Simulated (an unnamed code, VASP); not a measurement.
## Cross-check of GaN (GaN, wurtzite, strained to GaN (10-10)) between VASP and the unnamed code

Aim: how closely do two programs agree when they are given the same cell, functional and k mesh? Of the first pair: The structure shown is the end of the unnamed-code relaxation below.

Calculated with the unnamed code; plane waves, with VASP 6.6.1 beside it; PBEsol and PBE.

### 1. Set-up

It takes space group Cmc2_1 (No. 36, orthorhombic). The conventional cell has a = 3.189 Å, b = 5.509 Å, c = 5.185 Å, α = 90.00°, β = 90.00°, γ = 90.00°. Ga has 4 N at 1.95 Å nearest. Nearest to N lie 4 Ga at 1.95 Å. Farther neighbours and most contacts between anions are not listed.

As a file:

```cif
data_structure
_symmetry_space_group_name_H-M 'P 1'
_symmetry_Int_Tables_number 1
_cell_length_a 3.1890
_cell_length_b 5.1850
_cell_length_c 5.5087
_cell_angle_alpha 90.000
_cell_angle_beta 90.000
_cell_angle_gamma 90.000
_cell_volume 91.09
loop_
_atom_site_label
_atom_site_type_symbol
_atom_site_fract_x
_atom_site_fract_y
_atom_site_fract_z
_atom_site_occupancy
Ga1 Ga 0.00000 0.00013 0.00011 1
Ga2 Ga 0.50000 0.50013 0.16656 1
Ga3 Ga 0.50000 0.00013 0.50011 1
Ga4 Ga 0.00000 0.50013 0.66656 1
N5 N 0.00000 0.37687 0.00024 1
N6 N 0.50000 0.87687 0.16642 1
N7 N 0.50000 0.37687 0.50024 1
N8 N 0.00000 0.87687 0.66642 1
```

### 2. The unnamed code: relaxation, PBEsol

The unnamed code runs on its default PAW (the set named soft_2) files.

This run makes the geometry at which the two programs are then compared.

The input, input.yaml:

```yaml
crystal:
  lattice:
    - [3.189, 0.0, 0.0]
    - [0.0, 5.185, 0.0]
    - [0.0, 0.0, 5.5235100253]
  atoms:
    - { symbol: Ga, position: [0.0, 0.0, 0.0] }
    - { symbol: "N", position: [0.0, 0.377, 0.0] }
    - { symbol: Ga, position: [0.5, 0.5, 0.1666666667] }
    - { symbol: "N", position: [0.5, 0.877, 0.1666666667] }
    - { symbol: Ga, position: [0.5, 0.0, 0.5] }
    - { symbol: "N", position: [0.5, 0.377, 0.5] }
    - { symbol: Ga, position: [0.0, 0.5, 0.6666666667] }
    - { symbol: "N", position: [0.0, 0.877, 0.6666666667] }
hamiltonian:
  xc: pbesol
kpoints:
  mp_grid: { grid: [10, 6, 6] }
scf:
  occupations: { method: fixed }
  convergence: { dr2_threshold: 1.0e-09 }
output:
  eigenvalues: true
relax:
  cell: { fix: [a, b, alpha, beta, gamma] }
  f_tol: 0.01
  max_steps: 40
checkpoint:
  write: sol.a.run
  compress: false
  write_wavefunctions: false
```

Command:

```bash
> dft run input.yaml --threads 4 --pin off --max-ram 16384MiB --backend cpu --events-out ev --progress --plain --runs-dir out
```

Numbers of over 12 decimals in the logs are rounded to 6 here.

The log of the run:

```text
Warning: relax.cell: scf.convergence.dr2_threshold = 1e-9 eV is looser than the 8e-10 eV advised for a relaxation that steers and ends on the stress (1e-10 eV for each atom of the cell: 8). What an SCF threshold leaves in a stress goes as its square root, and in the free energy as the threshold itself, and one threshold admits the most on a small cell: [figures from the program's tests cut] Set scf.convergence.dr2_threshold to 8e-10 eV or tighter. The threshold is an SCF's pass mark: one that does not reach it within its budget of iterations ends unconverged, or closes short of it on a stop that the run arms, and scf.convergence.dr2_threshold's page says what that costs each kind of run
Engine: dft, aarch64-unknown-linux-gnu
Pseudopotentials: kind: paw
Pseudopotential: Ga, paw, valence charge 13, recommended cutoff 420 eV (normal), Ga.paw
Pseudopotential: N, paw, valence charge 5, recommended cutoff 420 eV (normal), N.paw
Functional definition: PBEsol
  exchange = pbesol_x
  correlation = pbesol_c
Crystal: 8 atoms, lattice volume = 91.331 Å³
Basis set: ecut = 420 eV, 1809 PW (Γ), exchange–correlation on 48×72×80 points (8 copies of the dense FFT grid, shifted against one another)
Bands: 44, of which v1, the nominal top of the filled ones, is band 36 counted from 1 (35 counted from 0)
Symmetry: 8 space group operations
Space group: P63mc (ITA 186), of the structure as read, at distance tolerance 4.5e-5 Å
k-points: 96 of 360 (time reversal used)
Non-local potential: Ga, projectors of the file, l = 0: 2, l = 1: 2, l = 2: 3, l = 3: 1
Non-local potential: N, projectors of the file, l = 0: 2, l = 1: 2, l = 2: 1
PAW form: soft (Blöchl's): semilocal exchange-correlation on the pseudo side does not see the compensation charge
PAW frozen core: Ga, regenerated for the run's functional, and the local potential with it (the file was generated under x = pbe(κ = 0.804, μ = 0.219515), c = pbe(β = 0.066725))
PAW frozen core: N, regenerated for the run's functional, and the local potential with it (the file was generated under x = pbe(κ = 0.804, μ = 0.219515), c = pbe(β = 0.066725))
PAW one-centre angular grid: Ga, 590 points (default); XC on 64 Gauss nodes
PAW one-centre angular grid: N, 110 points (default); XC on 64 Gauss nodes
Initial density: superposition of atomic densities (neutral atoms: chi_scale 0, normalization atom), corrected by the library's trained network
Initial wavefunctions: pseudopotential atomic-orbital guess
Functional: x = pbesol(κ = 0.804, μ = 0.123457), c = pbesol(β = 0.046)
SCF iter   1: F=—  HF=-16491.428382 eV  |F-HF|=—  |Δ(HF+E_count)|=         —  Δρ=1.27e-2  dr2=1.43e-1  ethr=1.77e-3  ⟨swp⟩=5.0  Hψ=13273  notcnv=0  defer=530
preconditioner: auto → Resta (q_TF=auto, 2.622 Å⁻¹)  ε∞=5.0  [insulator: Δε(μ)=1.763 eV  Ē_g=16.476 eV  n_scr=34 (ndim 8)  ℏωp=33.0 eV  f_vac=0.009  ε∞_Penn≈5.0]
SCF iter   2: F=—  HF=-16491.387637 eV  |F-HF|=—  |Δ(HF+E_count)|=   4.07e-2  Δρ=1.89e-3  dr2=3.27e-3  ethr=1.98e-4  ⟨swp⟩=2.0  Hψ=5995  notcnv=0  defer=554
SCF iter   3: F=—  HF=-16491.387233 eV  |F-HF|=—  |Δ(HF+E_count)|=   4.04e-4  Δρ=8.90e-4  dr2=5.57e-4  ethr=4.55e-6  ⟨swp⟩=2.0  Hψ=5255  notcnv=0  defer=558
SCF iter   4: F=—  HF=-16491.387287 eV  |F-HF|=—  |Δ(HF+E_count)|=   5.39e-5  Δρ=2.10e-4  dr2=4.05e-5  ethr=7.74e-7  ⟨swp⟩=2.9  Hψ=8502  notcnv=0  defer=460
SCF iter   5: F=—  HF=-16491.387237 eV  |F-HF|=—  |Δ(HF+E_count)|=   5.00e-5  Δρ=1.09e-4  dr2=7.46e-6  ethr=5.63e-8  ⟨swp⟩=2.0  Hψ=7331  notcnv=0  defer=329
SCF iter   6: F=—  HF=-16491.387242 eV  |F-HF|=—  |Δ(HF+E_count)|=   5.00e-6  Δρ=1.32e-5  dr2=1.06e-7  ethr=1.04e-8  ⟨swp⟩=2.5  Hψ=7588  notcnv=0  defer=329
SCF iter   7: F=—  HF=-16491.387243 eV  |F-HF|=—  |Δ(HF+E_count)|=   1.26e-6  Δρ=3.29e-6  dr2=8.21e-9  ethr=1.47e-10  ⟨swp⟩=2.8  Hψ=7898  notcnv=0  defer=329
SCF iter   8: F=-16491.387243 eV  HF=-16491.387243 eV  |F-HF|=2.40e-10  |Δ(HF+E_count)|=   1.22e-8  Δρ=6.86e-7  dr2=4.76e-10  ethr=1.39e-12  ⟨swp⟩=9.8  Hψ=19242  notcnv=0
SCF 1 converged in 8 iterations: F = -16491.387243 eV  dr2 = 4.76e-10
  greatest PAW one-centre occupation: 0.995 electrons in one spin orbital (limit 2), on the Ga atom at site 4 (counted from 0), in its partial waves of l = 2
relax step   1: F+E_penalty+E_count = -16491.38724309 eV  Δ(F+E_penalty+E_count) = +0.000e0 eV  max|allowed force component| = 1.734e-3 eV/Å  Δτ_max = 0.0000 Å  P = -0.737 GPa  Ω = 91.331 Å³  fix = [a, b, alpha, beta, gamma]  reactions: a -0.931, b -0.348 GPa  (8 SCF iters, accepted)
[...]
relax step   2: F+E_penalty+E_count = -16491.38850116 eV  Δ(F+E_penalty+E_count) = -1.258e-3 eV  max|allowed force component| = 1.643e-3 eV/Å  Δτ_max = 0.0009 Å  P = -0.358 GPa  Ω = 91.150 Å³  energy of the carried Pulay correction = +5.917e-4 eV  fix = [a, b, alpha, beta, gamma]  reactions: a -0.681, b -0.153 GPa  (7 SCF iters, accepted)
[...]
relax step   3: F+E_penalty+E_count = -16491.38875620 eV  Δ(F+E_penalty+E_count) = -2.550e-4 eV  max|allowed force component| = 8.145e-4 eV/Å  Δτ_max = 0.0006 Å  P = -0.226 GPa  Ω = 91.087 Å³  energy of the carried Pulay correction = +7.974e-4 eV  fix = [a, b, alpha, beta, gamma]  reactions: a -0.591, b -0.085 GPa  (6 SCF iters, accepted)
[...]
relax step   4: F+E_penalty+E_count = -16491.38794489 eV  Δ(F+E_penalty+E_count) = +8.113e-4 eV  max|allowed force component| = 8.639e-4 eV/Å  Δτ_max = 0.0000 Å  P = -0.238 GPa  Ω = 91.087 Å³  fix = [a, b, alpha, beta, gamma]  reactions: a -0.599, b -0.092 GPa  stress off target by 2.30e-2 GPa on what of the cell is left free  SCF on the basis re-selected at this cell (its energy is not comparable with the rows above)  (4 SCF iters)
basis re-selected at this cell: Δ(F+E_penalty+E_count) = +8.113e-4 eV, ΔP = -0.012 GPa vs the last step (what re-selecting the basis moved, of the pressure what is left beyond the Pulay correction that the steps carried, after the strain that the cell walked since its last selection, with what the two solves' SCF thresholds leave and, on support functions, any second-order correction that the steps lacked; it is no m [...]
SCF converged after 4 iterations
Free energy (F): -16491.387945 eV
Harris-Foulkes:  -16491.387945 eV  (|F-HF|=1.02e-10)
Internal energy: -16491.387945 eV  (E = F + TS)
E sigma→0 (E₀):  -16491.387945 eV
Fermi energy:    9.610461 eV
--- Per-component energies (eV) ---
  E_band       = -27.480634
  E_kinetic    = 986.867420
  E_local      = -7798.747845  (includes V_loc(G=0)·N_el)
  E_nonlocal   = 1902.115479
  E_hartree    = 3583.298403
  E_xc         = -510.743137
  E_vxc        = -535.437092  (∫ρ·V_xc dr)
  E_paw        = -8304.146245  (= ΣΔE_a)
  E_vpaw       = -1748.876553  (= ΣTr[D̂ρ^β])
  E_aug_tail   = 0.000229  (compensation charges beyond the density's cutoff)
  E_ewald      = -6353.596556
  E_core_change = 3.564307  (= ΣΔE_core)
  E_smearing   = -0.000000  (= −TS)
  E_closure    = -0.000000  (closes the sum)
  Σ components = -16491.387945   (vs F -16491.387945, Δ=0.00e0)
--- Forces (eV/Å), atoms counted from 1 ---
  atom   1  Ga     0.00000000    -0.00016801    -0.00086390
  atom   2  N      0.00000000     0.00016871     0.00003608
  atom   3  Ga     0.00000000    -0.00016801     0.00086390
  atom   4  N      0.00000000     0.00016871    -0.00003608
  atom   5  Ga     0.00000000    -0.00016801    -0.00086390
  atom   6  N     -0.00000000     0.00016871     0.00003608
  atom   7  Ga     0.00000000    -0.00016801     0.00086390
  atom   8  N     -0.00000000     0.00016871    -0.00003608
  max |Σ_I F_I| component: 2.79e-6 eV/Å
--- Stress (GPa, compression-positive) ---
       -0.599166       0.000000       0.000000
        0.000000      -0.092399       0.000000
        0.000000       0.000000      -0.022984
  P = ⅓ Tr σ = -0.2382 GPa (-2.382 kbar)
--- Band table (eV; the first three rows and the last of 96) ---
  k-point 0: bands = [... 32 lower, 8.5771, 9.5630, 9.5949, 9.6105, 11.4722, 13.7896, 14.5078, 15.0783, ... 4 higher]
  k-point 1: bands = [... 32 lower, 8.6437, 8.9733, 9.4955, 9.5314, 12.0555, 14.2315, 14.5211, 15.1086, ... 4 higher]
  k-point 2: bands = [... 32 lower, 8.3238, 8.8291, 9.2758, 9.3470, 12.9956, 14.3816, 15.0697, 15.2303, ... 4 higher]
  k-point 95: bands = [... 32 lower, 7.6860, 7.6860, 7.6860, 7.6860, 13.9046, 13.9046, 13.9046, 13.9046, ... 4 higher]
--- Relaxed structure (3 steps of the walk, 3 accepted, 1 SCFs on fresh bases) ---
  F+E_penalty+E_count = -16491.38794489 eV   max|allowed force component| = 8.639e-4 eV/Å   (the final SCF, on the basis selected at the relaxed cell)
  cell:  # Å, volume = 91.0866 Å³
    - [3.189, 0, 0.0]
    - [0, 5.185, 0.0]
    - [0.0, 0.0, 5.508729]
  atoms:
    - { symbol: Ga, position: [0, 0.000130547, 0.000105085] }
    - { symbol: N, position: [0, 0.376869, 0.000244201] }
    - { symbol: Ga, position: [0.500000, 0.500131, 0.166562] }
    - { symbol: N, position: [0.500000, 0.876869, 0.166422] }
    - { symbol: Ga, position: [0.500000, 0.000130547, 0.500105] }
    - { symbol: N, position: [0.500000, 0.376869, 0.500244] }
    - { symbol: Ga, position: [0, 0.500131, 0.666562] }
    - { symbol: N, position: [0, 0.876869, 0.666422] }
```

Run time: 39 s. Hardware: 4 threads of Arm Neoverse V2, shared host; peak memory 0.57 GiB.

The column dr2 measures how far the density is from self-consistency, as an energy; F and HF (Harris–Foulkes) agree once it is small.

### 3. VASP: single point, PBEsol, cell relaxed in part

The same cell, functional and mesh now go to VASP, with its own data sets.

Lines of VASP's logs that name or quote its potential files are left out.

The input, INCAR:

```
SYSTEM = GaN
PREC = Accurate
ENCUT = 600
EDIFF = 1E-06
NELM = 120
ISMEAR = 0
SIGMA = 0.01
LREAL = .FALSE.
ALGO = Normal
GGA = PS
NBANDS = 44
LORBIT = 11
LWAVE = .FALSE.
LCHARG = .FALSE.
ISIF = 2
LASPH = .TRUE.
GGA_COMPAT = .FALSE.
EFERMI = MIDGAP
KPAR = 2
```

The input, POSCAR:

```
GaN
1.0
    3.1890000000      0.0000000000      0.0000000000
    0.0000000000      5.1850000000      0.0000000000
    0.0000000000      0.0000000000      5.5087288291
Ga N
4 4
Direct
    0.0000000000      0.0001305473      0.0001050851
    0.5000000000      0.5001305473      0.1665615816
    0.5000000000      0.0001305473      0.5001050851
    0.0000000000      0.5001305473      0.6665615816
    0.0000000000      0.3768694527      0.0002442013
    0.5000000000      0.8768694527      0.1664224654
    0.5000000000      0.3768694527      0.5002442013
    0.0000000000      0.8768694527      0.6664224654
```

The input, KPOINTS:

```
Automatic mesh
0
Gamma
10 6 6
0 0 0
```

The projector-augmented-wave data sets are Ga_d and N (PBE family, release 64).

Command:

```bash
> mpirun -np 2 vasp_std
```

The log of the run:

```text
[banner, memory and clock lines left out]
running    2 mpi-ranks, on    1 nodes
 distrk:  each k-point on    1 cores,    2 groups
 distr:  one band on    1 cores,    1 groups

 POSCAR found type information on POSCAR GaN
 POSCAR found :  2 types and       8 ions
|                                                                             |
|               ----> ADVICE to this user running VASP <----                  |
|                                                                             |
|     You enforced a specific xc type in the INCAR file but a different       |
|     [... a line on the potential file left out ...]
|     I HOPE YOU KNOW WHAT YOU ARE DOING!                                     |
|                                                                             |

 LDA part: xc-table for (Slater+PW92), standard interpolation
 POSCAR, INCAR and KPOINTS ok, starting setup
 FFT: planning ... GRIDC
 FFT: planning ... GRID_SOFT
 FFT: planning ... GRID
 WAVECAR not read
 entering main loop
       N       E                     dE             d eps       ncg     rms          rms(c)
DAV:   1     0.794563021681E+03    0.79456E+03   -0.36781E+04  9696   0.332E+03
DAV:   2     0.103769868935E+03   -0.69079E+03   -0.66336E+03  8704   0.735E+02
DAV:   3    -0.468818429010E+02   -0.15065E+03   -0.14604E+03  9812   0.233E+02
DAV:   4    -0.594146276000E+02   -0.12533E+02   -0.12433E+02 10712   0.681E+01
DAV:   5    -0.598158830940E+02   -0.40126E+00   -0.40010E+00 11024   0.124E+01    0.144E+01
DAV:   6    -0.523920640833E+02    0.74238E+01   -0.24911E+01 15760   0.579E+01    0.412E+00
DAV:   7    -0.526324110385E+02   -0.24035E+00   -0.40142E+00  9324   0.117E+01    0.369E+00
DAV:   8    -0.525852726519E+02    0.47138E-01   -0.58385E-01 12800   0.883E+00    0.113E+00
DAV:   9    -0.525421214452E+02    0.43151E-01   -0.21013E-01 13172   0.587E+00    0.329E-01
DAV:  10    -0.525438645908E+02   -0.17431E-02   -0.15589E-02  9928   0.946E-01    0.137E-01
DAV:  11    -0.525439366633E+02   -0.72072E-04   -0.13971E-03 11976   0.482E-01    0.620E-02
DAV:  12    -0.525439403912E+02   -0.37279E-05   -0.20243E-04 11148   0.846E-02    0.203E-02
DAV:  13    -0.525439394991E+02    0.89212E-06   -0.24380E-05 11800   0.874E-02    0.352E-03
DAV:  14    -0.525439394449E+02    0.54237E-07   -0.27059E-06  6676   0.184E-02
   1 F= -.52543939E+02 E0= -.52543939E+02  d E =0.000000E+00
```

From OUTCAR (step 3):

```text
ion  position               nearest neighbor table
   1  0.000  0.000  0.000-   8 1.95   6 1.95   6 1.95   5 1.95
   2  0.500  0.500  0.167-   7 1.95   5 1.95   5 1.95   6 1.95
   3  0.500  0.000  0.500-   6 1.95   8 1.95   8 1.95   7 1.95
   4  0.000  0.500  0.667-   5 1.95   7 1.95   7 1.95   8 1.95
   5  0.000  0.377  0.000-   4 1.95   2 1.95   2 1.95   1 1.95
   6  0.500  0.877  0.166-   3 1.95   1 1.95   1 1.95   2 1.95
   7  0.500  0.377  0.500-   2 1.95   4 1.95   4 1.95   3 1.95
   8  0.000  0.877  0.666-   1 1.95   3 1.95   3 1.95   4 1.95

  LATTYP: Found a simple orthorhombic cell.
 ALAT       =     3.1890000000
 B/A-ratio  =     1.6259015365
 C/A-ratio  =     1.7274157507

 Subroutine GETGRP returns: Found  4 space group operations
 (whereof  2 operations were pure point group operations)

The static configuration has the point symmetry C_1h.
 The point group associated with its full space group is C_2v.

 Found     96 irreducible k-points:

   k-points           NKPTS =     96   k-points in BZ     NKDIM =     96   number of bands    NBANDS=     44

   dimension x,y,z NGX =    28 NGY =   42 NGZ =   48
   dimension x,y,z NGXF=    56 NGYF=   84 NGZF=   96

   ENCUT  =  600.0 eV  44.10 Ry    6.64 a.u.   6.37 10.36 11.00*2*pi/ulx,y,z

   NELECT =      72.0000    total number of electrons

 k-points in reciprocal lattice and weights: Automatic mesh
   0.00000000  0.00000000  0.00000000       0.003
   0.10000000  0.00000000  0.00000000       0.006
   0.20000000  0.00000000  0.00000000       0.006
   0.30000000  0.00000000  0.00000000       0.006
   0.40000000  0.00000000  0.00000000       0.006
   0.50000000  0.00000000  0.00000000       0.003
   0.00000000  0.16666667  0.00000000       0.006
   0.10000000  0.16666667  0.00000000       0.011
   0.20000000  0.16666667  0.00000000       0.011
[...]
0.40000000  0.50000000  0.50000000       0.006
   0.50000000  0.50000000  0.50000000       0.003

 average (electrostatic) potential at core
       1 -63.2777       2 -63.2777       3 -63.2777       4 -63.2777       5 -62.1120
       6 -62.1120       7 -62.1120       8 -62.1120

 E-fermi :   6.1686

 k-point     1 :       0.0000    0.0000    0.0000
  band No.  band energies     occupation
    ...
     32       4.1827      2.00000
     33       4.1933      2.00000
     34       5.1812      2.00000
     35       5.2127      2.00000
     36       5.2285      2.00000
     37       7.1088      0.00000
     38       9.4169      0.00000
     39      10.1271      0.00000
     40      10.7069      0.00000
     41      11.1695      0.00000
    ...

 k-point     2 :       0.1000    0.0000    0.0000
  band No.  band energies     occupation
    ...
     32       3.8062      2.00000
     33       3.9845      2.00000
     34       4.5690      2.00000
     35       5.1065      2.00000
     36       5.1482      2.00000
     37       7.7248      0.00000
     38       9.8959      0.00000
     39      10.7857      0.00000
     40      10.9175      0.00000
     41      11.2289      0.00000
    ...

 k-point     3 :       0.2000    0.0000    0.0000
  band No.  band energies     occupation
    ...
     32       3.0380      2.00000
     33       3.0937      2.00000
     34       3.8162      2.00000
     35       4.8657      2.00000
     36       4.8727      2.00000
     37       8.7350      0.00000
     38      10.5620      0.00000
     39      10.8759      0.00000
     40      12.0904      0.00000
     41      12.2160      0.00000
    ...

  Total       -0.5626473     -0.2522222     -0.2334767      0.0000000      0.0000000      0.0000000
  in kB       -9.8967404     -4.4364862     -4.1067608      0.0000000      0.0000000      0.0000000
  external PRESSURE =      -6.1466625 kB  Pullay stress =       0.0000000 kB

  energy-cutoff  :      600.00
  volume of cell :       91.09
      direct lattice vectors                 reciprocal lattice vectors
     3.189000000  0.000000000  0.000000000     0.313577924  0.000000000  0.000000000
     0.000000000  5.185000000  0.000000000     0.000000000  0.192864031  0.000000000
     0.000000000  0.000000000  5.508728829     0.000000000  0.000000000  0.181530083

 POSITION                                       TOTAL-FORCE (eV/Angst)
 -----------------------------------------------------------------------------------
      0.00000      0.00068      0.00058        -0.000000     -0.000449     -0.001063
      1.59450      2.59318      0.91754        -0.000000     -0.000449      0.001063
      1.59450      0.00068      2.75494        -0.000000     -0.000449     -0.001063
      0.00000      2.59318      3.67191        -0.000000     -0.000449      0.001063
      0.00000      1.95407      0.00135         0.000000      0.000449     -0.000040
      1.59450      4.54657      0.91678         0.000000      0.000449      0.000040
      1.59450      1.95407      2.75571         0.000000      0.000449     -0.000040
      0.00000      4.54657      3.67114         0.000000      0.000449      0.000040
 -----------------------------------------------------------------------------------
    total drift:                                0.000000     -0.000372      0.000008

  FREE ENERGIE OF THE ION-ELECTRON SYSTEM (eV)
  ---------------------------------------------------
  free  energy   TOTEN  =       -52.5439394449 eV

  energy  without entropy=      -52.5439394449  energy(sigma->0) =      -52.54393944

 total charge
# of ion       s       p       d       tot
------------------------------------------
    1        0.790   0.906  10.183  11.879
    2        0.790   0.906  10.183  11.879
    3        0.790   0.906  10.183  11.879
    4        0.790   0.906  10.183  11.879
    5        1.214   2.501   0.000   3.716
    6        1.214   2.501   0.000   3.716
    7        1.214   2.501   0.000   3.716
    8        1.214   2.501   0.000   3.716
--------------------------------------------------
tot          8.016  13.631  40.730  62.378

[... 3 further parts left out ...]
```

The run ends at a pressure of -0.61 GPa, with forces up to 0.0012 eV/Å.

### 4. Side by side

Known differences besides the potentials themselves: fixed occupations in the unnamed code, narrow Gaussian smearing in VASP; the cutoff is 420 eV in the unnamed code and 600 eV in VASP; the unnamed code makes its cores anew for this functional, VASP keeps those of its PBE data sets; the unnamed code's pressure holds a Pulay correction, VASP's none. Total energies have different zeros and are not compared.

Both answers:

```
              quantity  unnamed  VASP  difference
        pressure (GPa)   -0.24  -0.61       +0.38
gap on the k mesh (eV)   1.862  1.880      -0.019
```

A gap on the mesh is an upper bound, since the band edges may lie between its points.

(Continued in part 2 of 2.)

[Lines on the potential files, build, host, timing and source positions are cut from VASP's logs without a mark.]

[Logs are printed without paths, hosts, clocks, repeated set-up lines and the standing remarks that a program may print on its own settings, such as how far it seeks lower states.]

[Hosts, paths, dates, database ids (printed as entryN), source tags and the programs' standing remarks are cut or masked in the printed files.]

[VASP runs that did not converge can be left out without a line of their own.]
